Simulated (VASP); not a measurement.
A convergence study with VASP on ZrC (rock salt): a few settings are varied, all else stays as given below, so the limit is that of these other settings. The cell's lengths are 1 % over those of the tabulated start and one atom is moved, so it is off equilibrium.

```
ZrC
1.0
    0.00000     2.37350     2.37350
    2.37350     0.00000     2.37350
    2.37350     2.37350     0.00000
Zr C
1 1
Direct
  0.00000   0.00000   0.00000
  0.48723   0.51277   0.51277
```

The numbers are results of PBE GGA, VASP's PBE PAW potentials (set 64) (plane waves; VASP), not measurements. The last row used: ADDGRID = .TRUE., 600 eV cut-off, 15×15×15 Γ-centred mesh, first-order Methfessel-Paxton smearing of 0.10 eV, potentials Zr_sv C.

| setting | E (eV/atom) | pressure (GPa) | largest force (eV/Å) | plane waves |
|---|---|---|---|---|
| ADDGRID = unset, ENCUT = 300, PREC = Low | -9.7239 | -11.06 | 0.340 | 331 |
| ADDGRID = unset, ENCUT = 300, PREC = Normal | -9.7239 | -11.05 | 0.340 | 331 |
| ADDGRID = .TRUE., ENCUT = 300, PREC = Normal | -9.7239 | -11.05 | 0.340 | 331 |
| ADDGRID = .TRUE., ENCUT = 300, PREC = Accurate | -9.7246 | -10.92 | 0.340 | 331 |
| ADDGRID = unset, ENCUT = 400, PREC = Low | -9.7241 | -5.53 | 0.356 | 531 |
| ADDGRID = unset, ENCUT = 400, PREC = Normal | -9.7240 | -5.53 | 0.356 | 531 |
| ADDGRID = .TRUE., ENCUT = 400, PREC = Normal | -9.7240 | -5.53 | 0.356 | 531 |
| ADDGRID = .TRUE., ENCUT = 400, PREC = Accurate | -9.7233 | -5.55 | 0.356 | 531 |
| ADDGRID = unset, ENCUT = 500, PREC = Low | -9.7208 | -4.64 | 0.355 | 692 |
| ADDGRID = unset, ENCUT = 500, PREC = Normal | -9.7207 | -4.64 | 0.355 | 692 |
| ADDGRID = .TRUE., ENCUT = 500, PREC = Normal | -9.7207 | -4.64 | 0.355 | 692 |
| ADDGRID = .TRUE., ENCUT = 500, PREC = Accurate | -9.7206 | -4.65 | 0.355 | 692 |
| ADDGRID = unset, ENCUT = 600, PREC = Low | -9.7210 | -4.74 | 0.355 | 914 |
| ADDGRID = unset, ENCUT = 600, PREC = Normal | -9.7209 | -4.74 | 0.355 | 914 |
| ADDGRID = .TRUE., ENCUT = 600, PREC = Normal | -9.7209 | -4.74 | 0.355 | 914 |
| ADDGRID = .TRUE., ENCUT = 600, PREC = Accurate | -9.7209 | -4.74 | 0.355 | 914 |

Left out are rungs that failed or repeat a setting and relaxations that didn't move; long series are thinned to 24 rows.

The compound is ZrC in the rock salt structure. The cell was not relaxed at this level, it is distorted from the ideal structure.
